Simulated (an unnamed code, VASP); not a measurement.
**Two plane-wave programs on TaHg3S4**

The input INCAR:

```
SYSTEM = TaHg3S4
ALGO = Normal ; EDIFF = 1E-7
ENCUT = 520 ; GGA = PE
ISIF = 2 ; ISMEAR = 0
LASPH = .True. ; LCHARG = .False.
LREAL = .False. ; LWAVE = .False.
NBANDS = 46 ; NELM = 100
PREC = Accurate ; SIGMA = 0.1095
```

The input KPOINTS:

```
k-points
0
Gamma
  4 4 4
  0 0 0
```

The input POSCAR:

```
TaHg3S4
1.0
   -3.7418990000      3.7418990000      3.7418990000
    3.7418990000     -3.7418990000      3.7418990000
    3.7418990000      3.7418990000     -3.7418990000
S Hg Ta
4 3 1
Direct
    0.3600000000      0.3600000000      0.3600000000
    0.6400000000      0.0000000000      0.0000000000
    0.0000000000      0.0000000000      0.6400000000
    0.0000000000      0.6400000000      0.0000000000
    0.0000000000      0.5000000000      0.5000000000
    0.5000000000      0.0000000000      0.5000000000
    0.5000000000      0.5000000000      0.0000000000
    0.0000000000      0.0000000000      0.0000000000
```

Input for the unnamed code:

```yaml
crystal:
  lattice:
    - [-3.741899, 3.741899, 3.741899]
    - [3.741899, -3.741899, 3.741899]
    - [3.741899, 3.741899, -3.741899]
  atoms:
    - { symbol: S, position: [0.36, 0.36, 0.36] }
    - { symbol: S, position: [0.64, 0.0, 0.0] }
    - { symbol: S, position: [0.0, 0.0, 0.64] }
    - { symbol: S, position: [0.0, 0.64, 0.0] }
    - { symbol: Hg, position: [0.0, 0.5, 0.5] }
    - { symbol: Hg, position: [0.5, 0.0, 0.5] }
    - { symbol: Hg, position: [0.5, 0.5, 0.0] }
    - { symbol: Ta, position: [0.0, 0.0, 0.0] }
  symmetry: { tolerance: 0.0003 }
kpoints:
  mp_grid: { grid: [4, 4, 4], shift: [0, 0, 0] }
magnetization:
  spin_polarized: false
scf:
  occupations: { method: gaussian, width: 0.1095 }
hamiltonian:
  pseudopotentials: { kind: paw }
  xc: pbe
basis:
  ecutwfc: 420
output:
  forces: true
  stress: true
  eigenvalues: true
```

The cell was built by a generator and needn't be a form met in nature.

Alike in both runs: task single point; functional PBE; k mesh 4 × 4 × 4; occupations gaussian, width 0.1095 eV; no spin polarisation.

```csv
,VASP,unnamed code
version,VASP 6.6.1,unnamed code
potentials or method,"VASP PAW PBE potentials, release 64 (S, Hg, Ta_pv)",PAW plane waves
plane-wave cutoff (eV),520,420
valence electrons in the cell,71,97
```

```csv
,VASP,unnamed code,unnamed code less VASP
gap on the k mesh at the Fermi level (eV),none,none,-
pressure (GPa),-2.0,-2.0,-0.02
rms of the force components (eV/Å),0.183,0.185,+0.0014
```

Atom by atom the forces differ by 0.001 eV/Å (rms over components). A gap of «none» marks a metal or a gap that the smearing closes. The two sets of potentials don't hold the same shells in valence.

The runs have no spin-orbit coupling, so splittings on Hg, Ta are missing.

How long it took:

|  | unnamed code | VASP |
| --- | --- | --- |
| wall time | 5.8 s | not given |
| run on | 1 thread | 1 core |
| processor | Arm Neoverse V2 | Intel Xeon 6975P-C (Granite Rapids) |
| launch command | `dft run input.yaml --threads 1 --pin off --max-ram 2560MiB --backend cpu --events-out ev --progress --plain --runs-dir out` | `mpirun -np 1 vasp_std > vasp.out` |

Each time is that of a single run on a host shared with other jobs, which can slow it. A time includes anything else that the run computed. The unnamed code was a development build. These times show the scale of the cost.
